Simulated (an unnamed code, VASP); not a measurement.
# SiRu4 (Si/Ru(0001)): VASP beside the unnamed code, part 2 of 2

One calculation is typed for both programs; each brings its own data sets. How far apart do they land? The structure shown is the end of the unnamed-code relaxation below.

VASP 6.6.1 and the unnamed code.

So far, work function top: step 4 (comparison) 5.02.

### Step 5. The unnamed code: relaxation, PBE

Level of this step: the unnamed code beside VASP: Kohn-Sham DFT, plane waves, PBE (unnamed code).

This run makes the geometry at which the two programs are then compared. This pair takes another composition, SiRu16, with 17 atoms.

The structure compared here is the end of the unnamed-code relaxation.

Input file input.yaml:

```yaml
crystal:
  lattice:
    - [5.4, 0.0, 0.0]
    - [2.7, 4.6765371804, 0.0]
    - [0.0, 0.0, 26.5207320389]
  atoms:
    - { symbol: Ru, position: [0.3333333333, 0.3333333333, 0.3393571485] }
    - { symbol: Ru, position: [0.0, 0.0, 0.419988407] }
    - { symbol: Ru, position: [0.3333333333, 0.3333333333, 0.5013507445] }
    - { symbol: Ru, position: [0.0, 0.0, 0.5799729522] }
    - { symbol: Ru, position: [0.3333333333, 0.8333333333, 0.3393571485] }
    - { symbol: Ru, position: [0.0, 0.5, 0.419988407] }
    - { symbol: Ru, position: [0.3333333333, 0.8333333333, 0.5013507445] }
    - { symbol: Ru, position: [0.0, 0.5, 0.5799729522] }
    - { symbol: Ru, position: [0.8333333333, 0.3333333333, 0.3393571485] }
    - { symbol: Ru, position: [0.5, 0.0, 0.419988407] }
    - { symbol: Ru, position: [0.8333333333, 0.3333333333, 0.5013507445] }
    - { symbol: Ru, position: [0.5, 0.0, 0.5799729522] }
    - { symbol: Ru, position: [0.8333333333, 0.8333333333, 0.3393571485] }
    - { symbol: Ru, position: [0.5, 0.5, 0.419988407] }
    - { symbol: Ru, position: [0.8333333333, 0.8333333333, 0.5013507445] }
    - { symbol: Ru, position: [0.5, 0.5, 0.5799729522] }
    - { symbol: Si, position: [0.1666666667, 0.1666666667, 0.6606428515] }
kpoints:
  mp_grid: { grid: [6, 6, 1] }
hamiltonian:
  xc: pbe
scf:
  occupations: { method: fermi_dirac, width: 0.1 }
  convergence: { dr2_threshold: 1.0e-08 }
efield:
  axis: 3
  dipole_correction: true
  ramp_position: 0.97
  ramp_width: 0.06
relax:
  f_tol: 0.02
  max_steps: 60
  constraints: [{ sites: [0, 1, 4, 5, 8, 9, 12, 13] }]
output:
  dos: { projected: true, e_range: [-8, 4] }
  write_potential: true
  write_density: true
  volumetric_format: npy
  elf: true
```

Launch:

```
dft run input.yaml --threads 4 --pin off --max-ram 16384MiB --backend cpu --events-out ev --progress --plain --runs-dir out
```

Numbers of over 12 decimals in the logs are rounded to 6 here.

The log of the run:

```text
[...]
Crystal: 17 atoms, lattice volume = 669.736 Å³
Basis set: ecut = 420 eV, 12995 PW (Γ), exchange–correlation on 80×80×360 points (8 copies of the dense FFT grid, shifted against one another)
Bands: 156, of which v1, the nominal top of the filled ones, is band 130 counted from 1 (129 counted from 0)
Symmetry: 6 space group operations
[...]
k-points: 7 of 36 (time reversal used)
[...]
- { symbol: Ru, position: [0.333333, 0.833333, 0.3393571485] }
    - { symbol: Ru, position: [5.551115123125783e-17, 0.5, 0.419988407] }
    - { symbol: Ru, position: [0.333158, 0.833683, 0.501367] }
    - { symbol: Ru, position: [-0.00347705, 0.506954, 0.581535] }
    - { symbol: Ru, position: [0.833333, 0.333333, 0.3393571485] }
[...]
- { symbol: Ru, position: [0.833333, 0.833333, 0.3393571485] }
    - { symbol: Ru, position: [0.5, 0.5, 0.419988407] }
    - { symbol: Ru, position: [0.833333, 0.833333, 0.498984] }
    - { symbol: Ru, position: [0.5, 0.5, 0.579950] }
    - { symbol: Si, position: [0.166667, 0.166667, 0.648934] }
```

Elapsed: 1.9 min, on 4 threads of Arm Neoverse V1, shared host; peak memory 2.6 GiB.

For the work function top, step 4 gave 5.02; this run, with 17 atoms, gives 4.95.

### Step 6. VASP: single point, PBE, pair 2

The same cell, functional, mesh and smearing now go to VASP, with its own data sets.

Input file INCAR:

```
SYSTEM = SiRu16
PREC = Accurate
ENCUT = 400
EDIFF = 1E-06
NELM = 120
ISMEAR = -1
SIGMA = 0.1
LREAL = .FALSE.
ALGO = Normal
GGA = PE
NBANDS = 141
LASPH = .TRUE.
LORBIT = 11
LWAVE = .FALSE.
LCHARG = .FALSE.
ISIF = 2
LDIPOL = .TRUE.
IDIPOL = 3
DIPOL = 0.5 0.5 0.471
LVHAR = .TRUE.
GGA_COMPAT = .FALSE.
NELMDL = -8
KPAR = 4
```

Input file POSCAR:

```
SiRu16
1.0
    5.4000000000      0.0000000000      0.0000000000
    2.7000000000      4.6765371804      0.0000000000
    0.0000000000      0.0000000000     26.5207320389
Ru Si
16 1
Direct
    0.3333333334      0.3333333334      0.3393571485
    0.0000000000      0.0000000000      0.4199884070
    0.3331582907      0.3331582907      0.5013673254
    0.9965229532      0.9965229532      0.5815348544
    0.3333333334      0.8333333334      0.3393571485
    0.0000000000      0.5000000000      0.4199884070
    0.3331582907      0.8336834187      0.5013673254
    0.9965229532      0.5069540936      0.5815348544
    0.8333333334      0.3333333334      0.3393571485
    0.5000000000      0.0000000000      0.4199884070
    0.8336834187      0.3331582907      0.5013673254
    0.5069540936      0.9965229532      0.5815348544
    0.8333333334      0.8333333334      0.3393571485
    0.5000000000      0.5000000000      0.4199884070
    0.8333333334      0.8333333334      0.4989839148
    0.5000000000      0.5000000000      0.5799503211
    0.1666666667      0.1666666667      0.6489342970
```

Input file KPOINTS:

```
Automatic mesh
0
Gamma
6 6 1
0 0 0
```

PAW data sets: Ru_pv and Si (PBE family, release 64).

Launch:

```
mpirun -np 4 vasp_std
```

The log of the run:

```text
[banner, memory and clock lines left out]
running    4 mpi-ranks, on    1 nodes
[...]
|                                                                             |
|               ----> ADVICE to this user running VASP <----                  |
|                                                                             |
|     You have a (more or less) 'large supercell' and for larger cells it     |
|     might be more efficient to use real-space projection operators.         |
|     Therefore, try LREAL= Auto in the INCAR file.                           |
|     Mind: For very accurate calculation, you might also keep the            |
|     reciprocal projection scheme (i.e. LREAL=.FALSE.).                      |
|                                                                             |

 LDA part: xc-table for (Slater+PW92), standard interpolation
 POSCAR, INCAR and KPOINTS ok, starting setup
[...]
entering main loop
       N       E                     dE             d eps       ncg     rms          rms(c)
DAV:   1     0.192783195513E+04    0.19278E+04   -0.12835E+05  2622   0.124E+03
DAV:   2    -0.876708353617E+02   -0.20155E+04   -0.19327E+04  2141   0.402E+02
DAV:   3    -0.154399455611E+03   -0.66729E+02   -0.62712E+02  2380   0.678E+01
DAV:   4    -0.156546983638E+03   -0.21475E+01   -0.21254E+01  2428   0.101E+01
[...]
DAV:  39    -0.145707931088E+03   -0.11489E-05   -0.33665E-08  1123   0.466E-04    0.840E-04
DAV:  40    -0.145707932208E+03   -0.11196E-05   -0.35124E-08  1147   0.270E-04    0.681E-04
DAV:  41    -0.145707932816E+03   -0.60817E-06   -0.27551E-08  1128   0.222E-04
   1 F= -.14570793E+03 E0= -.14539535E+03  d E =-.625173E+00
```

OUTCAR, selected parts (step 6):

```text
  Total       -4.4206933     -4.4206933     -5.2062804      0.0000000      0.0000000      0.0000000
  in kB      -10.5754124    -10.5754124    -12.4547346      0.0000000      0.0000000      0.0000000
  external PRESSURE =     -11.2018532 kB  Pullay stress =       0.0000000 kB

 POSITION                                       TOTAL-FORCE (eV/Angst)
 -----------------------------------------------------------------------------------
      2.70000      1.55885      9.00000         0.060964      0.035197      0.501723
      0.00000      0.00000     11.13840         0.073467      0.042416     -0.423819
      2.69858      1.55803     13.29663        -0.001418     -0.000819     -0.001191
      8.07184      4.66028     15.42273        -0.003401     -0.001964      0.000064
      4.05000      3.89711      9.00000        -0.000000     -0.070395      0.501723
      1.35000      2.33827     11.13840         0.000000     -0.084832     -0.423819
      4.05000      3.89875     13.29663         0.000000      0.001637     -0.001191
      6.75000      2.37079     15.42273         0.000000      0.003928      0.000064
      5.40000      1.55885      9.00000        -0.060964      0.035197      0.501723
      2.70000      0.00000     11.13840        -0.073467      0.042416     -0.423819
      5.40142      1.55803     13.29663         0.001418     -0.000819     -0.001191
      5.42816      4.66028     15.42273         0.003401     -0.001964      0.000064
      6.75000      3.89711      9.00000         0.000000     -0.000000      0.329651
      4.05000      2.33827     11.13840         0.000000     -0.000000     -0.599239
[...]
-----------------------------------------------------------------------------------
    total drift:                               -0.000000     -0.000000      0.003632

  FREE ENERGIE OF THE ION-ELECTRON SYSTEM (eV)
  ---------------------------------------------------
  free  energy   TOTEN  =      -145.7079328162 eV

  energy  without entropy=     -145.0827593481  energy(sigma->0) =     -145.39534608

[... 3 further parts left out ...]
[key lines of the parts left out:]
E-fermi :   1.1186
```

### Step 7. Comparison

What differs besides the data sets and the points named for the pairs above, as far as they apply: the data sets hold 260 valence electrons in the unnamed code (on its default PAW (the set named soft_2) files) and 228 in VASP. Total energies have different zeros and are not compared.

The two programs side by side:

| quantity | unnamed code | VASP | difference |
| --- | --- | --- | --- |
| work function, lower of the two faces (eV) | 4.95 | 4.96 | -0.01 |
| work function, higher of the two faces (eV) | 5.07 | 5.07 | 0.00 |

Forces on 10 of the 17 atoms, those with the largest forces and the largest differences (eV/Å; atoms numbered as in POSCAR):

| atom | unnamed code x, y, z | VASP x, y, z |
| --- | --- | --- |
| Ru1 | 0.061, 0.035, 0.508 | 0.061, 0.035, 0.502 |
| Ru2 | 0.072, 0.042, -0.423 | 0.073, 0.042, -0.424 |
| Ru5 | 0.000, -0.071, 0.508 | 0.000, -0.070, 0.502 |
| Ru6 | 0.000, -0.083, -0.423 | 0.000, -0.085, -0.424 |
| Ru9 | -0.061, 0.035, 0.508 | -0.061, 0.035, 0.502 |
| Ru10 | -0.072, 0.042, -0.423 | -0.073, 0.042, -0.424 |
| Ru14 | 0.000, 0.000, -0.600 | 0.000, 0.000, -0.599 |
| Ru15 | 0.000, 0.000, -0.006 | 0.000, 0.000, 0.002 |
| Ru16 | 0.000, 0.000, 0.007 | 0.000, 0.000, 0.020 |
| Si17 | 0.000, 0.000, -0.002 | 0.000, 0.000, 0.018 |

The forces differ by 4.4 meV/Å r.m.s., which is 2.4 % of the r.m.s. force of 0.188 eV/Å (both taken over all components). Where the cell holds vacuum, a pressure given here is an average over it and none of the material.

### Step 8. The unnamed code: relaxation, PBE

This run makes the geometry at which the two programs are then compared. This pair takes another composition, SiRu8, with 18 atoms.

The structure compared here is the end of the unnamed-code relaxation.

input.yaml: that of step 5 with these lines changed.

```diff
@@ -23,2 +23,3 @@
     - { symbol: Si, position: [0.1666666667, 0.1666666667, 0.6606428515] }
+    - { symbol: Si, position: [0.6666666667, 0.1666666667, 0.6606428515] }
 kpoints:
```

Launch:

```
dft run input.yaml --threads 4 --pin off --max-ram 16384MiB --backend cpu --events-out ev --progress --plain --runs-dir out
```

The log of the run:

```text
[...]
Crystal: 18 atoms, lattice volume = 669.736 Å³
Basis set: ecut = 420 eV, 12995 PW (Γ), exchange–correlation on 80×80×360 points (8 copies of the dense FFT grid, shifted against one another)
Bands: 159, of which v1, the nominal top of the filled ones, is band 132 counted from 1 (131 counted from 0)
Symmetry: 4 space group operations
[...]
k-points: 13 of 36 (time reversal used)
[...]
- { symbol: Ru, position: [0.333333, 0.833333, 0.339357] }
    - { symbol: Ru, position: [0.0, 0.500000, 0.419988] }
    - { symbol: Ru, position: [0.334098, 0.831805, 0.498863] }
    - { symbol: Ru, position: [0.000138098, 0.499724, 0.582248] }
[...]
- { symbol: Ru, position: [0.83333333335, 0.833333, 0.339357] }
    - { symbol: Ru, position: [0.500000, 0.500000, 0.419988] }
    - { symbol: Ru, position: [0.834098, 0.831805, 0.498863] }
    - { symbol: Ru, position: [0.500138, 0.499724, 0.582248] }
    - { symbol: Si, position: [0.161119, 0.177763, 0.653429] }
    - { symbol: Si, position: [0.661119, 0.177763, 0.653429] }
```

The job ended after 4 min (4 threads of Arm Neoverse V1, shared host; peak memory 3 GiB).

Between step 4 and this run (18 atoms) the value for the work function top moves from 5.02 to 5.05.

### Step 9. VASP: single point, PBE, pair 3

The same cell, functional, mesh and smearing now go to VASP, with its own data sets.

INCAR: that of step 6 with these lines changed.

```diff
@@ -1,2 +1,2 @@
-SYSTEM = SiRu16
+SYSTEM = SiRu8
 PREC = Accurate
@@ -10,3 +10,3 @@
 GGA = PE
-NBANDS = 141
+NBANDS = 143
 LASPH = .TRUE.
@@ -18,3 +18,3 @@
 IDIPOL = 3
-DIPOL = 0.5 0.5 0.471
+DIPOL = 0.5 0.5 0.481
 LVHAR = .TRUE.
```

Input file POSCAR:

```
SiRu8
1.0
    5.4000000000      0.0000000000      0.0000000000
    2.7000000000      4.6765371804      0.0000000000
    0.0000000000      0.0000000000     26.5207320389
Ru Si
16 2
Direct
    0.3333333333      0.3333333333      0.3393571485
    1.0000000000      0.0000000000      0.4199884070
    0.3332065508      0.3335868984      0.5015219342
    0.0038707802      0.9922584394      0.5816615409
    0.3333333333      0.8333333333      0.3393571485
    1.0000000000      0.5000000000      0.4199884070
    0.3340976586      0.8318046827      0.4988631465
    0.0001380979      0.4997238041      0.5822484470
    0.8333333333      0.3333333333      0.3393571485
    0.5000000000      0.0000000000      0.4199884070
    0.8332065507      0.3335868984      0.5015219342
    0.5038707802      0.9922584394      0.5816615409
    0.8333333333      0.8333333333      0.3393571485
    0.5000000000      0.5000000000      0.4199884070
    0.8340976586      0.8318046827      0.4988631465
    0.5001380979      0.4997238041      0.5822484470
    0.1611187490      0.1777625019      0.6534289659
    0.6611187490      0.1777625019      0.6534289659
```

KPOINTS is that of step 6.

Launch:

```
mpirun -np 4 vasp_std
```

The log of the run:

```text
[banner, memory and clock lines left out]
running    4 mpi-ranks, on    1 nodes
[...]
[... a notice as in an earlier step ...]

 LDA part: xc-table for (Slater+PW92), standard interpolation
 POSCAR, INCAR and KPOINTS ok, starting setup
[...]
entering main loop
       N       E                     dE             d eps       ncg     rms          rms(c)
DAV:   1     0.195919501537E+04    0.19592E+04   -0.12989E+05  4966   0.125E+03
DAV:   2    -0.909984925682E+02   -0.20502E+04   -0.19626E+04  4079   0.401E+02
DAV:   3    -0.160909276875E+03   -0.69911E+02   -0.65953E+02  4508   0.684E+01
DAV:   4    -0.163115667052E+03   -0.22064E+01   -0.21821E+01  4556   0.102E+01
[...]
DAV:  38    -0.152133068682E+03   -0.11457E-05   -0.39356E-08  2112   0.459E-04    0.348E-04
DAV:  39    -0.152133070846E+03   -0.21636E-05   -0.11326E-07  2285   0.368E-04    0.143E-04
DAV:  40    -0.152133071209E+03   -0.36332E-06   -0.28713E-08  2105   0.259E-04
   1 F= -.15213307E+03 E0= -.15185120E+03  d E =-.563744E+00
```

OUTCAR, selected parts (step 9):

```text
  Total       -6.0844614     -3.0077288     -5.2522729      0.0000000     -0.0835079      0.0000000
  in kB      -14.5555648     -7.1952451    -12.5647602      0.0000000     -0.1997720      0.0000000
  external PRESSURE =     -11.4385234 kB  Pullay stress =       0.0000000 kB

 POSITION                                       TOTAL-FORCE (eV/Angst)
 -----------------------------------------------------------------------------------
      2.70000      1.55885      9.00000         0.000000      0.060501      0.498087
      0.00000      0.00000     11.13840        -0.000000      0.151671     -0.486295
      2.70000      1.56003     13.30073         0.000000     -0.003420      0.004763
      2.70000      4.64033     15.42609         0.000000     -0.003573     -0.007659
      4.05000      3.89711      9.00000         0.000000     -0.039795      0.403983
      1.35000      2.33827     11.13840        -0.000000     -0.170866     -0.424684
      4.05000      3.88997     13.23022         0.000000     -0.000062      0.006939
      1.35000      2.33698     15.44166         0.000000      0.005232     -0.008216
      5.40000      1.55885      9.00000         0.000000      0.060501      0.498087
      2.70000      0.00000     11.13840        -0.000000      0.151671     -0.486295
      5.40000      1.56003     13.30073         0.000000     -0.003420      0.004763
      5.40000      4.64033     15.42609         0.000000     -0.003573     -0.007659
      6.75000      3.89711      9.00000         0.000000     -0.039795      0.403983
      4.05000      2.33827     11.13840        -0.000000     -0.170866     -0.424684
[...]
-----------------------------------------------------------------------------------
    total drift:                                0.000006     -0.000841      0.002211

  FREE ENERGIE OF THE ION-ELECTRON SYSTEM (eV)
  ---------------------------------------------------
  free  energy   TOTEN  =      -152.1330712092 eV

  energy  without entropy=     -151.5693269958  energy(sigma->0) =     -151.85119910

[... 1 part as in an earlier step ...]

[... 2 further parts left out ...]
[key lines of the parts left out:]
E-fermi :   1.3875
```

### Step 10. Side by side

What differs besides the data sets and the points named for the pairs above, as far as they apply: the data sets hold 264 valence electrons in the unnamed code (on its default PAW (the set named soft_2) files) and 232 in VASP. Total energies have different zeros and are not compared.

Both answers:

| quantity | unnamed code | VASP | difference |
| --- | --- | --- | --- |
| work function, lower of the two faces (eV) | 5.05 | 5.06 | 0.00 |
| work function, higher of the two faces (eV) | 5.11 | 5.10 | 0.00 |

Forces on 10 of the 18 atoms, those with the largest forces and the largest differences (eV/Å; atoms numbered as in POSCAR):

| atom | unnamed code x, y, z | VASP x, y, z |
| --- | --- | --- |
| Ru1 | 0.000, 0.061, 0.505 | 0.000, 0.061, 0.498 |
| Ru2 | 0.000, 0.150, -0.485 | 0.000, 0.152, -0.486 |
| Ru5 | 0.000, -0.040, 0.411 | 0.000, -0.040, 0.404 |
| Ru6 | 0.000, -0.169, -0.423 | 0.000, -0.171, -0.425 |
| Ru7 | 0.000, 0.000, -0.005 | 0.000, 0.000, 0.007 |
| Ru9 | 0.000, 0.061, 0.505 | 0.000, 0.061, 0.498 |
| Ru10 | 0.000, 0.150, -0.485 | 0.000, 0.152, -0.486 |
| Ru14 | 0.000, -0.169, -0.423 | 0.000, -0.171, -0.425 |
| Si17 | 0.000, 0.003, -0.002 | 0.000, 0.000, 0.013 |
| Si18 | 0.000, 0.003, -0.002 | 0.000, 0.000, 0.013 |

The forces differ by 5.1 meV/Å r.m.s., which is 2.8 % of the r.m.s. force of 0.181 eV/Å (both taken over all components). Where the cell holds vacuum, a pressure given here is an average over it and none of the material.

### Step 11. Outcome

| Quantity | Value |
| --- | --- |
| r.m.s. force difference (single point, PBE, pair 1) | 4.8 meV/Å |
| r.m.s. force difference (single point, PBE, pair 2) | 4.4 meV/Å |
| r.m.s. force difference (single point, PBE, pair 3) | 5.1 meV/Å |

**Reading.** The r.m.s. force difference is 5.1 meV/Å (single point, PBE, pair 3), within the 12 meV/Å picked in this series as the mark of a large difference. The data sets hold unlike numbers of valence electrons (68 in the unnamed code and 60 in VASP, 260 in the unnamed code and 228 in VASP and 264 in the unnamed code and 232 in VASP), so part of the differences may come from the potentials. 3 further pairs of this series are not shown here. How closely two codes agree says nothing of how well the functional describes the real material.

[Lines on the potential files, build, host, timing and source positions are cut from VASP's logs without a mark.]

[Logs are printed without paths, hosts, clocks, repeated set-up lines and the standing remarks that a program may print on its own settings, such as how far it seeks lower states.]

[Hosts, paths, dates, database ids (printed as entryN), source tags and the programs' standing remarks are cut or masked in the printed files.]

[VASP runs that did not converge can be left out without a line of their own.]
